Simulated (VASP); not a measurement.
# CHSeSF: screened Coulomb integrals of an active space by constrained RPA

CHSeSF, molecule in box, 5 atoms in the cell. PBE, constrained RPA for the effective Coulomb interaction; PAW potentials F_GW, C_GW, S_GW, Se_GW, H_GW (PBE set).

Room added around the molecule (Å): 8; Target states: HOMO-1 to LUMO+1; Empty bands asked for: 317; Cutoff of the response function (eV): 80.

## Input

INCAR.step1:
```
SYSTEM = HCSeSF
ENCUT    = 490            ! plane-wave cutoff, eV
PREC     = Accurate       ! precision mode
ISMEAR   = -1             ! smearing method
SIGMA    = 0.02           ! smearing width, eV
LASPH    = .TRUE.         ! aspherical terms in the spheres
EDIFF    = 1E-7           ! SCF threshold, eV
GGA      = PE             ! functional
ALGO     = Normal         ! electronic algorithm
NELM     = 150            ! most SCF steps
LWAVE    = .TRUE.         ! write WAVECAR
LCHARG   = .FALSE.        ! write CHGCAR
```

INCAR.step2, as INCAR.step1 but for:
```
- NELM = 150
+ NELM = 40
+ NELMIN = 12
+ NBANDS = 329
+ LOPTICS = .TRUE.
```

INCAR.step3:
```
SYSTEM = HCSeSF
ENCUT = 490
PREC = Accurate
ISMEAR = -1
SIGMA = 0.02
LASPH = .TRUE.
GGA = PE
ALGO = CRPA
NBANDS = 332
ENCUTGW = 80
PRECFOCK = Fast
LOCALIZED_BASIS = BLOCH
LWAVE = .FALSE.
LCHARG = .FALSE.
NCRPA_BANDS = 11 12 13 14
NTARGET_STATES = 11 12 13 14
```

KPOINTS:
```
k-points
0
Gamma
  1 1 1
```

POSCAR:
```
HCSeSF
1.0
   10.7200000000      0.0000000000      0.0000000000
    0.0000000000      9.2400000000      0.0000000000
    0.0000000000      0.0000000000     10.6600000000
F C S Se H
1 1 1 1 1
Direct
    0.4240298500      0.4554924300      0.6237195100
    0.4625839500      0.4792153700      0.5071716700
    0.6075559700      0.5593019500      0.4998639800
    0.3731250000      0.4326785700      0.3753799300
    0.6268750000      0.5673214300      0.6246200700
```

Commands (each step's output is kept before the next begins):
```
cat potpaw_PBE.64/F_GW/POTCAR potpaw_PBE.64/C_GW/POTCAR potpaw_PBE.64/S_GW/POTCAR potpaw_PBE.64/Se_GW/POTCAR potpaw_PBE.64/H_GW/POTCAR > POTCAR
cp INCAR.step1 INCAR
mpirun -np 4 vasp_std > vasp.out
cp INCAR.step2 INCAR
mpirun -np 4 vasp_std > vasp.out
cp INCAR.step3 INCAR
mpirun -np 4 vasp_std > vasp.out
```

## Result

- Screened Coulomb integral, mean over all pairs of target states (eV): 6.21
- Bare Coulomb integral, mean over all pairs (eV): 7.59
- Screened exchange between different states, mean (eV): 0.30
- Bare exchange between different states, mean (eV): 0.49

Target levels:

| Band | Energy (eV) | Occupation |
|---|---|---|
| 11 | -5.83 | 1.00 |
| 12 | -5.24 | 1.00 |
| 13 | -2.63 | 0.00 |
| 14 | -0.94 | 0.00 |

Screened density-density integrals (eV):

| Band | 11 | 12 | 13 | 14 |
|---|---|---|---|---|
| 11 | 6.80 | 6.41 | 6.48 | 5.58 |
| 12 | 6.41 | 7.94 | 6.16 | 5.03 |
| 13 | 6.48 | 6.16 | 6.92 | 5.66 |
| 14 | 5.58 | 5.03 | 5.66 | 6.99 |

Screened exchange integrals (eV):

| Band | 11 | 12 | 13 | 14 |
|---|---|---|---|---|
| 11 | 6.80 | 0.29 | 0.96 | 0.10 |
| 12 | 0.29 | 7.94 | 0.16 | 0.11 |
| 13 | 0.96 | 0.16 | 6.92 | 0.16 |
| 14 | 0.10 | 0.11 | 0.16 | 6.99 |

Bare density-density integrals (eV):

| Band | 11 | 12 | 13 | 14 |
|---|---|---|---|---|
| 11 | 8.51 | 8.10 | 7.95 | 6.52 |
| 12 | 8.10 | 10.69 | 7.60 | 5.34 |
| 13 | 7.95 | 7.60 | 9.31 | 6.64 |
| 14 | 6.52 | 5.34 | 6.64 | 8.66 |

VASP 6.6.1 took 99 s on 4 cores (AMD EPYC 9R45 (Zen 5)), a shared host.
